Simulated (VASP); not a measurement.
# LaN (Pm-3m) in VASP: single point with r2SCAN

Aim: the single point of LaN with r2SCAN.

Program: VASP 6.6.1. These are calculated values, not measurements. Logs are shortened: lines on timing, memory, paths and dates and some standing lists are left out, and cuts for length are marked.

## Step 1: The cell of the first run

Symmetry: Pm-3m, No. 221, cubic system. Conventional cell: a = 3.166 Å, b = 3.166 Å, c = 3.166 Å, α = 90.00°, β = 90.00°, γ = 90.00°. La (site symmetry m-3m) has 8 N at 2.74 Å and 6 La at 3.17 Å within 3.6 Å. Within 3.6 Å of N (site symmetry m-3m) lie 8 La at 2.74 Å and 6 N at 3.17 Å.

## Step 2: Single point, r2SCAN

The input, POSCAR:

```
LaN
1.0
    3.1661152582      0.0000000000      0.0000000000
    0.0000000000      3.1661152582      0.0000000000
    0.0000000000      0.0000000000      3.1661152582
La N
1 1
Direct
    0.0000000000      0.0000000000      0.0000000000
    0.5000000000      0.5000000000      0.5000000000
```

The input, INCAR.step1:

```
SYSTEM = LaN
PREC = Accurate
ENCUT = 520
ISMEAR = -1
SIGMA = 0.02
LREAL = .False.
LASPH = .True.
NELM = 60
NBANDS = 15
GGA = PE
ALGO = Normal
EDIFF = 1E-4
LWAVE = .True.
LCHARG = .False.
```

The input, INCAR.step2:

```
SYSTEM = LaN
PREC = Accurate
ENCUT = 520
EDIFF = 1E-6
ISMEAR = -1
SIGMA = 0.02
LREAL = .False.
LASPH = .True.
NELM = 60
ALGO = Normal
ISIF = 2
LWAVE = .False.
LCHARG = .True.
METAGGA = R2SCAN
LMIXTAU = .True.
LELF = .True.
LVHAR = .True.
NBANDS = 15
ISTART = 1
```

The input, KPOINTS:

```
Automatic mesh
0
Gamma
  6 6 6
  0 0 0
```

Potentials or basis: VASP PAW PBE potentials, release 64 (La, N).

On the command line:

```bash
$ cat potpaw_PBE.64/La/POTCAR potpaw_PBE.64/N/POTCAR > POTCAR
$ cp INCAR.step1 INCAR
$ mpirun -np 1 vasp_std > vasp.out
$ cp INCAR.step2 INCAR
$ mpirun -np 1 vasp_std > vasp.out
```

OUTCAR:

```text
SYSTEM = LaN
   PREC = Accurate
   ENCUT = 520
   EDIFF = 1E-6
   ISMEAR = -1
   LREAL = .False.
   LASPH = .True.
   NELM = 60
   ISIF = 2
   METAGGA = R2SCAN
   ISTART = 1

 ion  position               nearest neighbor table
   1  0.000  0.000  0.000-
   2  0.500  0.500  0.500-

  LATTYP: Found a simple cubic cell.
 ALAT       =     3.1661152582

  Lattice vectors:

 A1 = (   3.1661152582,   0.0000000000,   0.0000000000)
 A2 = (   0.0000000000,   3.1661152582,   0.0000000000)
 A3 = (   0.0000000000,   0.0000000000,   3.1661152582)

Analysis of symmetry for initial positions (statically):
=====================================================================
 Subroutine PRICEL returns:
 Original cell was already a primitive cell.

 Routine SETGRP: Setting up the symmetry group for a
 simple cubic supercell.

 Subroutine GETGRP returns: Found 48 space group operations
 (whereof 48 operations were pure point group operations)
 out of a pool of 48 trial point group operations.

The static configuration has the point symmetry O_h .

Analysis of symmetry for dynamics (positions and initial velocities):
=====================================================================
 Subroutine PRICEL returns:
 Original cell was already a primitive cell.

 Routine SETGRP: Setting up the symmetry group for a
 simple cubic supercell.

 Subroutine GETGRP returns: Found 48 space group operations
 (whereof 48 operations were pure point group operations)
 out of a pool of 48 trial point group operations.

The dynamic configuration has the point symmetry O_h .

 Subroutine INISYM returns: Found 48 space group operations
 (whereof 48 operations are pure point group operations),
 and found     1 'primitive' translations

----------------------------------------------------------------------------------------

                                     Primitive cell

  volume of cell :      31.7380

  direct lattice vectors                    reciprocal lattice vectors
     3.166115258  0.000000000  0.000000000     0.315844471  0.000000000  0.000000000
     0.000000000  3.166115258  0.000000000     0.000000000  0.315844471  0.000000000
     0.000000000  0.000000000  3.166115258     0.000000000  0.000000000  0.315844471

  length of vectors
     3.166115258  3.166115258  3.166115258     0.315844471  0.315844471  0.315844471

  position of ions in fractional coordinates (direct lattice)
[... 8 lines left out ...]
----------------------------------------------------------------------------------------

 KPOINTS: Automatic mesh

Automatic generation of k-mesh.
 Grid dimensions read from file:
 generate k-points for:    6    6    6

 Generating k-lattice:

  Cartesian coordinates                     Fractional coordinates (reciprocal lattice)
     0.052640745  0.000000000  0.000000000     0.166666667  0.000000000  0.000000000
     0.000000000  0.052640745  0.000000000     0.000000000  0.166666667  0.000000000
     0.000000000  0.000000000  0.052640745     0.000000000  0.000000000  0.166666667

  Length of vectors
     0.052640745  0.052640745  0.052640745

  Shift w.r.t. Gamma in fractional coordinates (k-lattice)
     0.000000000  0.000000000  0.000000000

 Subroutine IBZKPT returns following result:
 ===========================================

 Found     20 irreducible k-points:

 Following reciprocal coordinates:
            Coordinates               Weight
  0.000000  0.000000  0.000000      1.000000
  0.166667  0.000000  0.000000      6.000000
  0.333333  0.000000  0.000000      6.000000
  0.500000  0.000000  0.000000      3.000000
  0.166667  0.166667  0.000000     12.000000
  0.333333  0.166667  0.000000     24.000000
[... 12 lines left out ...]
  0.500000  0.500000  0.333333      6.000000
  0.500000  0.500000  0.500000      1.000000
   k-points           NKPTS =     20   k-points in BZ     NKDIM =     20   number of bands    NBANDS=     15
   number of dos      NEDOS =    301   number of ions     NIONS =      2
   total plane-waves  NPLWV =  13824
   dimension x,y,z NGX =    24 NGY =   24 NGZ =   24
   dimension x,y,z NGXF=    48 NGYF=   48 NGZF=   48
   ions per type =               1   1
   NGX,Y,Z   is equivalent  to a cutoff of  12.60, 12.60, 12.60 a.u.
   NGXF,Y,Z  is equivalent  to a cutoff of  25.20, 25.20, 25.20 a.u.
 SYSTEM =  LaN
   PREC   = accura    normal or accurate (medium, high low for compatibility)
   ISTART =      1    job   : 0-new  1-cont  2-samecut
   ICHARG =      0    charge: 1-file 2-atom 10-const
   ISPIN  =      1    spin polarized calculation?
   LNONCOLLINEAR =      F non collinear calculations
   LSORBIT =      F    spin-orbit coupling
   LASPH  =      T    aspherical Exc in radial PAW
   ENCUT  =  520.0 eV  38.22 Ry    6.18 a.u.   5.89  5.89  5.89*2*pi/ulx,y,z
   NELM   =     60;   NELMIN=  2; NELMDL=  0     # of ELM steps
   EDIFF  = 0.1E-05   stopping-criterion for ELM
   LREAL  =      F    real-space projection
   EDIFFG = 0.1E-04   stopping-criterion for IOM
   NSW    =      0    number of steps for IOM
   IBRION =     -1    ionic relax: 0-MD 1-quasi-New 2-CG
   NFREE  =      0    steps in history (QN), initial steepest desc. (CG)
   ISIF   =      2    stress and relaxation
   ISYM   =      2    0-nonsym 1-usesym 2-fastsym
   POTIM  = 0.5000    time-step for ionic-motion
   TEBEG  =    0.0;   TEEND  =   0.0 temperature during run
   PSTRESS=    0.0 pullay stress
   NELECT =      16.0000    total number of electrons
   NUPDOWN=      -1.0000    fix difference up-down
   EMIN   =  10.00;   EMAX   =-10.00  energy-range for DOS
   EFERMI =   0.00;   METHOD = LEGACY
   ISMEAR =    -1;   SIGMA  =   0.02  broadening in eV -4-tet -1-fermi 0-gaus
   EFERMI_NEDOS =   21; number of points for ismear=-14 and -15
   IALGO  =     38    algorithm
   IMIX   =      4    mixing-type and parameters
     AMIX     =   0.40;   BMIX     =  1.00
     AMIX_MAG =   1.60;   BMIX_MAG =  1.00
  volume/ion in A,a.u.               =      15.87       107.09
  Fermi-wavevector in a.u.,A,eV,Ry     =   1.302931  2.462183 23.097650  1.697629
  Thomas-Fermi vector in A             =   2.433967
   LORBIT       =      0    0 simple, 1 ext, 2 COOP (PROOUT), +10 PAW based schemes
   METAGGA = R2SCAN    functional components
   LHFCALC =     F    Hartree Fock is set to
   AEXX    =    0.0000 exact exchange contribution
   IVDW    =     0    specifies the selected vdW correction
   LEPSILON=     F    determine dielectric tensor
   LRPA    =     F    only Hartree local field effects (RPA)
 non-spin polarized calculation
  energy-cutoff  :      520.00
  volume of cell :       31.74
 maximum number of plane-waves:       876
 NGX is ok and might be reduce to    24
   NGX = 11   NGY = 11   NGZ = 11

 number of electron      15.9999998 magnetization

 Free energy of the ion-electron system (eV)
  ---------------------------------------------------
  ext. energy  EPLUGINS =         0.00000000
  ---------------------------------------------------
  free energy    TOTEN  =       -40.83073420 eV

  energy without entropy =      -40.82876785  energy(sigma->0) =      -40.82975102

 E-fermi :   9.9832     XC(G=0): -12.2460

 val. band max:        9.9714251390   @ k =   0.1667   0.0000   0.0000
 cond. band min:      10.2624218566   @ k =   0.0000   0.0000   0.0000
 fundamental gap:      0.2909967176
 Fermi energy:         9.9832177964

 k-point     1 :       0.0000    0.0000    0.0000
  band No.  band energies     occupation
      1     -23.3274      2.00000
      2      -5.1777      2.00000
      3      -5.1777      2.00000
      4      -5.1777      2.00000
      5      -3.1252      2.00000
      6       9.7557      1.99998
      7       9.7557      1.99998
      8      10.2624      0.00000
      9      10.2624      0.00000
     10      10.2624      0.00000
     11      13.6820      0.00000
     12      13.6820      0.00000
     13      13.6820      0.00000
     14      14.3159      0.00000
     15      14.6749      0.00000

 k-point     2 :       0.1667    0.0000    0.0000
  band No.  band energies     occupation
      1     -23.2267      2.00000
      2      -6.3723      2.00000
      3      -5.0871      2.00000
      4      -5.0871      2.00000
      5      -2.3588      2.00000
      6       8.9932      2.00000
      7       9.9598      1.52633
      8       9.9598      1.52633
      9       9.9714      1.28656
     10      11.2567      0.00000
     11      13.5478      0.00000
     12      13.7121      0.00000
     13      13.7121      0.00000
     14      14.2574      0.00000
     15      14.5597      0.00000

 k-point     3 :       0.3333    0.0000    0.0000
  band No.  band energies     occupation
      1     -23.0143      2.00000
      2      -7.9324      2.00000
      3      -4.8982      2.00000
      4      -4.8982      2.00000
      5      -1.4931      2.00000
      6       7.4372      2.00000
      7       9.3140      2.00000
      8       9.3140      2.00000
      9      10.5053      0.00000
     10      13.0245      0.00000
     11      13.1762      0.00000
     12      13.7828      0.00000
     13      13.7828      0.00000
     14      14.1494      0.00000
     15      14.4729      0.00000
[... 271 lines left out ...]
 k-point    19 :       0.5000    0.5000    0.3333
  band No.  band energies     occupation
      1     -22.2357      2.00000
      2      -7.0882      2.00000
      3      -7.0882      2.00000
      4      -6.4043      2.00000
      5      -2.3783      2.00000
      6       6.3538      2.00000
      7       6.3538      2.00000
      8       6.4694      2.00000
      9      13.7687      0.00000
     10      13.7687      0.00000
     11      13.7689      0.00000
     12      14.2321      0.00000
     13      14.2933      0.00000
     14      14.2933      0.00000
     15      14.3710      0.00000

 k-point    20 :       0.5000    0.5000    0.5000
  band No.  band energies     occupation
      1     -22.1382      2.00000
      2      -6.9443      2.00000
      3      -6.9443      2.00000
      4      -6.9443      2.00000
      5      -2.1438      2.00000
      6       5.6866      2.00000
      7       5.6866      2.00000
      8       5.6866      2.00000
      9      13.8003      0.00000
     10      13.8003      0.00000
     11      13.8003      0.00000
     12      14.2435      0.00000
     13      14.3431      0.00000
     14      14.3431      0.00000
     15      14.3431      0.00000

------------------------ aborting loop because EDIFF is reached ----------------------------------------

  FORCE on cell =-STRESS in cart. coord.  units (eV):
  Direction    XX          YY          ZZ          XY          YZ          ZX
  --------------------------------------------------------------------------------------
  -------------------------------------------------------------------------------------
  Total       -0.1098065     -0.1098065     -0.1098065      0.0000000      0.0000000      0.0000000
  in kB       -5.5431734     -5.5431734     -5.5431734      0.0000000      0.0000000      0.0000000
  external PRESSURE =      -5.5431734 kB  Pullay stress =       0.0000000 kB

 VOLUME and BASIS-vectors are now :
 -----------------------------------------------------------------------------
  energy-cutoff  :      520.00
  volume of cell :       31.74
      direct lattice vectors                 reciprocal lattice vectors
     3.166115258  0.000000000  0.000000000     0.315844471  0.000000000  0.000000000
     0.000000000  3.166115258  0.000000000     0.000000000  0.315844471  0.000000000
     0.000000000  0.000000000  3.166115258     0.000000000  0.000000000  0.315844471

 POSITION                                       TOTAL-FORCE (eV/Angst)
 -----------------------------------------------------------------------------------
      0.00000      0.00000      0.00000         0.000000      0.000000      0.000000
      1.58306      1.58306      1.58306         0.000000      0.000000      0.000000
 -----------------------------------------------------------------------------------
    total drift:                               -0.000000      0.000000      0.000000

  FREE ENERGIE OF THE ION-ELECTRON SYSTEM (eV)
  ---------------------------------------------------
  free  energy   TOTEN  =       -40.8307341972 eV

  energy  without entropy=      -40.8287678489  energy(sigma->0) =      -40.82975102
```

Wall time 66 s (1 thread of Intel Xeon 8259CL, shared host); peak memory 0.15 GiB.

Results:

- Free energy: -40.8307 eV
- Pressure: -0.6 GPa
- Band gap on the k mesh: zero (band 8 reaches 10.26 eV, above the bottom of band 9 at 9.97 eV)

Caveat: the PAW data sets were made with another functional, which shifts forces and pressure a little; spin-orbit coupling is left out, which moves the levels of the heavy elements.
